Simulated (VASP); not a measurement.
These are PBE GGA + U (Dudarev), VASP's PBE PAW potentials (set 64) (plane waves; VASP 6.6.1) values and carry that method's errors.

Input for VASP

KPOINTS:
```
kpoints
0
Gamma
11 11 11
0 0 0
```

File POSCAR:
```
ZnNi
1
    2.8891300000     0.0000000000     0.0000000000
    0.0000000000     2.8891300000     0.0000000000
    0.0000000000     0.0000000000     2.8891300000
Zn Ni
1 1
Direct
  0.5000000000   0.5000000000   0.5000000000
  0.0000000000   0.0000000000   0.0000000000
```

INCAR:
```
SYSTEM = ZnNi
PREC = Accurate; ENCUT = 400; LREAL = .FALSE.
LASPH = .TRUE.
EDIFF = 1E-6; NELM = 100; ALGO = Normal
LMAXMIX = 4
ISMEAR = 1; SIGMA = 0.1
GGA = PE
LDAUL = 2 2
LDAUU = 8.0 8.0
LDAUJ = 0 0
LDAU = .TRUE.; LDAUTYPE = 2; LDAUPRINT = 1
ISIF = 2
LWAVE = .FALSE.; LCHARG = .FALSE.; LORBIT = 10
```

POTCAR, in this order: Zn Ni (PBE.64 set). Program: vasp_std.

The run wrote:

### OUTCAR
```
 ion  position               nearest neighbor table
   1  0.500  0.500  0.500-   2 2.50   2 2.50   2 2.50   2 2.50   2 2.50   2 2.50   2 2.50   2 2.50
  LATTYP: Found a simple cubic cell.
 ALAT       =     2.8891300000
 Subroutine PRICEL returns:
 Original cell was already a primitive cell.
 Subroutine GETGRP returns: Found 48 space group operations
The static configuration has the point symmetry O_h .
The dynamic configuration has the point symmetry O_h .
 Subroutine INISYM returns: Found 48 space group operations
 Subroutine IBZKPT returns following result:
 Found     56 irreducible k-points:

 Following reciprocal coordinates:
            Coordinates               Weight
  0.000000  0.000000  0.000000      1.000000
  0.090909  0.000000  0.000000      6.000000
  0.181818  0.000000  0.000000      6.000000
  0.272727  0.000000  0.000000      6.000000
  0.363636  0.000000  0.000000      6.000000
  0.454545  0.000000  0.000000      6.000000
  0.090909  0.090909  0.000000     12.000000
  0.181818  0.090909  0.000000     24.000000
  0.272727  0.090909  0.000000     24.000000
  0.363636  0.090909  0.000000     24.000000
...
```

File OSZICAR:
```
       N       E                     dE             d eps       ncg     rms          rms(c)
DAV:   1     0.894885506410E+02    0.89489E+02   -0.97206E+03  1784   0.192E+03
DAV:   2     0.173795845849E+01   -0.87751E+02   -0.85573E+02  1701   0.278E+02
DAV:   3    -0.197223252263E+01   -0.37102E+01   -0.37011E+01  2023   0.750E+01
DAV:   4    -0.199748266637E+01   -0.25250E-01   -0.25249E-01  1944   0.542E+00
DAV:   5    -0.199789843132E+01   -0.41576E-03   -0.41576E-03  1960   0.651E-01    0.653E+00
DAV:   6    -0.188312921224E+01    0.11477E+00   -0.74830E-01  1967   0.197E+01    0.384E+00
DAV:   7    -0.189057842761E+01   -0.74492E-02   -0.35547E-01  2037   0.102E+01    0.348E+00
DAV:   8    -0.187337496027E+01    0.17203E-01   -0.16188E-01  1813   0.737E+00    0.903E-01
DAV:   9    -0.187317542516E+01    0.19954E-03   -0.16136E-02  2037   0.253E+00    0.105E-01
DAV:  10    -0.187336833015E+01   -0.19290E-03   -0.11248E-03  1822   0.401E-01    0.573E-02
DAV:  11    -0.187343519941E+01   -0.66869E-04   -0.26452E-04  2269   0.180E-01    0.215E-02
DAV:  12    -0.187343672635E+01   -0.15269E-05   -0.19686E-05  1897   0.562E-02    0.815E-03
DAV:  13    -0.187344052989E+01   -0.38035E-05   -0.10252E-05  1779   0.469E-02    0.192E-03
DAV:  14    -0.187344070525E+01   -0.17535E-06   -0.97796E-07   926   0.154E-02
   1 F= -.18734407E+01 E0= -.18737180E+01  d E =0.831769E-03
```

OUTCAR:
```
------------------------ aborting loop because EDIFF is reached ----------------------------------------
  FORCE on cell =-STRESS in cart. coord.  units (eV):
  Direction    XX          YY          ZZ          XY          YZ          ZX
  --------------------------------------------------------------------------------------
  Total       -2.2251000     -2.2251000     -2.2251000      0.0000000      0.0000000     -0.0000000
  in kB     -147.8287391   -147.8287391   -147.8287391      0.0000000      0.0000000     -0.0000000
  external PRESSURE =    -147.8287391 kB  Pullay stress =       0.0000000 kB
  volume of cell :       24.12
      direct lattice vectors                 reciprocal lattice vectors
     2.889130000  0.000000000  0.000000000     0.346124958  0.000000000  0.000000000
     0.000000000  2.889130000  0.000000000     0.000000000  0.346124958  0.000000000
     0.000000000  0.000000000  2.889130000     0.000000000  0.000000000  0.346124958
 POSITION                                       TOTAL-FORCE (eV/Angst)
 -----------------------------------------------------------------------------------
      1.44457      1.44457      1.44457         0.000000      0.000000      0.000000
      0.00000      0.00000      0.00000         0.000000      0.000000      0.000000
 -----------------------------------------------------------------------------------
    total drift:                               -0.000000      0.000000      0.000000
  FREE ENERGIE OF THE ION-ELECTRON SYSTEM (eV)
  ---------------------------------------------------
  free  energy   TOTEN  =        -1.8734407052 eV

  energy  without entropy=       -1.8742724738  energy(sigma->0) =       -1.87371796

 total charge

# of ion       s       p       d       tot
------------------------------------------
    1        0.588   0.458   9.891  10.937
    2        0.382   0.334   8.902   9.618
--------------------------------------------------
tot          0.970   0.792  18.793  20.555
```
(Selected blocks of OUTCAR.)

The structure comes from a computed database's ZnNi entry (Pm-3m); how it stands against other phases isn't given here. The cell was not relaxed at this level. The run is one of a series of settings (LDAU = .TRUE., LDAUJ = 0 0, LDAUL = 2 2, LDAUTYPE = 2, LDAUU = 8.0 8.0 against the base run), some of them coarse on purpose. The run is not spin-polarised, so no magnetic state was tried.
